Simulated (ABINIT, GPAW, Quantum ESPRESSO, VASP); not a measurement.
**FeAl (Pm-3m, 2 atoms in the cell) computed with different codes at matched settings**

Self-consistent single point, at a second geometry (lattice scaled by 0.98). First geometry:

```yaml
crystal:
  lattice:
    - [2.91000, 0.00000, 0.00000]
    - [0.00000, 2.91000, 0.00000]
    - [0.00000, 0.00000, 2.91000]
  atoms:
    - { symbol: Al, position: [0.50000, 0.50000, 0.50000] }
    - { symbol: Fe, position: [0.00000, 0.00000, 0.00000] }
```

Shared settings, as Quantum ESPRESSO writes them: occupations = smearing; smearing = fermi-dirac; degauss = 0.0073499 Ry; K_POINTS = automatic 11 11 11 0 0 0. Potentials and cutoffs stand in the table.

| code | model | ΔF from the first geometry (meV/atom) | pressure (GPa) | cutoff |
|---|---|---|---|---|
| Quantum ESPRESSO | PBE, PSlibrary ultrasoft (PBE) pseudopotentials | -7.2 | 3.78 | 55 Ry |
| ABINIT | PBE, norm-conserving pseudopotentials (PseudoDojo nc-sr-05 PBE standard) | -8.7 | 3.46 | 90 Ry |
| GPAW | PBE, GPAW PAW datasets PBE (gpaw-data 1.0.1) | -0.7 | 5.29 | 850 eV |
| VASP | PBE, VASP's PBE PAW potentials (set 64) | -6.8 | 3.81 | 300 eV |

Spin polarisation is off in all four programs' runs, so the values are for non-magnetic FeAl. PBE's own ground state for this ordered compound is ferromagnetic.

The spread over the programs that give each value: ΔF from the first geometry within 8.0 meV/atom; pressure within 1.83 GPa.

In the pressure, GPAW (by 1.49) lies more than 1 GPa from the median of the plane-wave programs.

VASP's run is marked for a possible Pulay error in its stress at this cutoff; no cutoff test was made.

The starting cell has typed, rounded lattice constants, without a prior relaxation at this level. For this run, on top of that: lattice scaled by 0.98.

Left out of this page: unnamed code, CP2K, Elk, FLEUR and SIESTA (not drawn, or without a comparable value).
